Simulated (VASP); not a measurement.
Method: PBE GGA, VASP's PBE PAW potentials (set 64) (plane waves; VASP 6.6.1).

A VASP calculation is set up with these files.

File KPOINTS:
```
Automatic mesh
0
Gamma
7 7 7
0 0 0
```

### POSCAR
```
ZnSe
1
    0.0000000000     2.9233796379     2.9233796379
    2.9233796379     0.0000000000     2.9233796379
    2.9233796379     2.9233796379     0.0000000000
Zn Se
1 1
Direct
  0.0000000000   0.0000000000   0.0000000000
  0.2500000000   0.2500000000   0.2500000000
```

INCAR:
```
EDIFF = 1E-8   ! SCF stop (eV)
GGA = PE   ! PBE
PREC = Accurate
ENCUT = 400   ! plane-wave cut-off (eV)
LREAL = .FALSE.
NSW = 30   ! most ionic steps
NELM = 100
LWAVE = .FALSE.
LASPH = .TRUE.   ! aspherical one-centre terms
EDIFFG = -0.001
SYSTEM = ZnSe
LCHARG = .FALSE.
ISIF = 2   ! forces and stress, cell fixed
ALGO = Normal   ! blocked Davidson
ISMEAR = 0   ! Gaussian
SIGMA = 0.05   ! width (eV)
LMAXMIX = 4
IBRION = 1   ! quasi-Newton
```

POTCAR, in this order: Zn Se (PBE.64 set). Program: vasp_std.

Output

**OSZICAR**
```
       N       E                     dE             d eps       ncg     rms          rms(c)
DAV:   1     0.776422029307E+02    0.77642E+02   -0.77630E+03   520   0.127E+03
DAV:   2    -0.120684772029E+01   -0.78849E+02   -0.75315E+02   570   0.247E+02
DAV:   3    -0.625553832027E+01   -0.50487E+01   -0.50266E+01   620   0.642E+01
DAV:   4    -0.630178165630E+01   -0.46243E-01   -0.46235E-01   570   0.697E+00
DAV:   5    -0.630204647579E+01   -0.26482E-03   -0.26482E-03   615   0.478E-01    0.421E+00
DAV:   6    -0.602104210457E+01    0.28100E+00   -0.69991E-01   752   0.269E+01    0.323E+00
DAV:   7    -0.600487959749E+01    0.16163E-01   -0.17356E-01   575   0.416E+00    0.137E+00
DAV:   8    -0.600506476259E+01   -0.18517E-03   -0.41982E-03   595   0.624E-01    0.421E-01
DAV:   9    -0.600537771639E+01   -0.31295E-03   -0.99093E-04   578   0.293E-01    0.692E-02
DAV:  10    -0.600546574973E+01   -0.88033E-04   -0.11999E-04   590   0.125E-01    0.162E-02
DAV:  11    -0.600548555234E+01   -0.19803E-04   -0.31566E-05   588   0.683E-02    0.526E-03
DAV:  12    -0.600548700456E+01   -0.14522E-05   -0.33616E-06   615   0.204E-02    0.336E-03
DAV:  13    -0.600548717347E+01   -0.16891E-06   -0.72771E-07   555   0.795E-03    0.784E-04
DAV:  14    -0.600548721409E+01   -0.40628E-07   -0.39093E-08   612   0.261E-03    0.264E-04
DAV:  15    -0.600548723757E+01   -0.23478E-07   -0.61265E-09   375   0.119E-03    0.908E-05
DAV:  16    -0.600548724641E+01   -0.88396E-08   -0.12115E-09   300   0.461E-04
   1 F= -.60054872E+01 E0= -.60054872E+01  d E =-.600549E+01
```

**OUTCAR**
```
------------------------ aborting loop because EDIFF is reached ----------------------------------------
  FORCE on cell =-STRESS in cart. coord.  units (eV):
  Direction    XX          YY          ZZ          XY          YZ          ZX
  --------------------------------------------------------------------------------------
  Total       -0.9301139     -0.9301139     -0.9301139     -0.0000000      0.0000000      0.0000000
  in kB      -29.8236677    -29.8236677    -29.8236677     -0.0000000      0.0000000      0.0000000
  external PRESSURE =     -29.8236677 kB  Pullay stress =       0.0000000 kB
  volume of cell :       49.97
      direct lattice vectors                 reciprocal lattice vectors
     0.000000000  2.923379638  2.923379638    -0.171034919  0.171034919  0.171034919
     2.923379638  0.000000000  2.923379638     0.171034919 -0.171034919  0.171034919
     2.923379638  2.923379638  0.000000000     0.171034919  0.171034919 -0.171034919
  FREE ENERGIE OF THE ION-ELECTRON SYSTEM (eV)
  ---------------------------------------------------
  free  energy   TOTEN  =        -6.0054872464 eV

  energy  without entropy=       -6.0054872464  energy(sigma->0) =       -6.00548725

 reached required accuracy - stopping structural energy minimisation
```
(Selected blocks of OUTCAR.)

File OUTCAR:
```
 val. band max:        0.8585033721   @ k =   0.0000   0.0000   0.0000

 cond. band min:       1.7846921016   @ k =   0.0000   0.0000   0.0000


 Fermi energy:         1.0989259015

 k-point     1 :       0.0000    0.0000    0.0000
  band No.  band energies     occupation
      1     -11.8472      2.00000
      2      -5.3899      2.00000
      3      -5.3899      2.00000
      4      -5.3899      2.00000
      5      -5.0986      2.00000
      6      -5.0986      2.00000
      7       0.8585      2.00000
      8       0.8585      2.00000
      9       0.8585      2.00000
     10       1.7847      0.00000
     11       6.6722      0.00000
     12       6.6722      0.00000
     13       6.6722      0.00000

 k-point     2 :       0.1429    0.0000    0.0000
  band No.  band energies     occupation
      1     -11.7394      2.00000
      2      -5.3740      2.00000
      3      -5.3738      2.00000
      4      -5.3738      2.00000
      5      -5.1000      2.00000
      6      -5.1000      2.00000
      7      -0.6363      2.00000
      8       0.6961      2.00000
      9       0.6961      2.00000
     10       2.9331      0.00000
     11       6.5724      0.00000
     12       6.9527      0.00000
     13       6.9527      0.00000

 k-point     3 :       0.2857    0.0000    0.0000
  band No.  band energies     occupation
      1     -11.4777      2.00000
      2      -5.3415      2.00000
      3      -5.3415      2.00000
      4      -5.2822      2.00000
      5      -5.0967      2.00000
      6      -5.0967      2.00000
      7      -2.3639      2.00000
      8       0.3752      2.00000
      9       0.3752      2.00000
     10       3.3668      0.00000
     11       7.2904      0.00000
     12       7.2904      0.00000
     13       7.5327      0.00000

 k-point     4 :       0.4286    0.0000    0.0000
  band No.  band energies     occupation
      1     -11.2436      2.00000
      2      -5.3217      2.00000
      3      -5.3217      2.00000
...
```

The compound is ZnSe in the zinc blende structure. This cell is one point of a volume scan, at 1.06 of the reference volume. The start is the result of an earlier pass.
